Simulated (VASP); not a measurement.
These are PBEsol GGA, VASP's PBE PAW potentials (set 64) (plane waves; VASP 6.6.1) values and carry that method's errors.

Gaps are without spin-orbit coupling.

Question: Order these relaxed crystals by band gap, smallest first: GaP, F-43m (216); NaH, Fm-3m (225); WS2, R3m (160); NaTlO, P6_3mc (186).

Answer: NaTlO, P6_3mc (186) (0.85 eV), WS2, R3m (160) (1.15 eV), GaP, F-43m (216) (1.45 eV), NaH, Fm-3m (225) (3.63 eV)
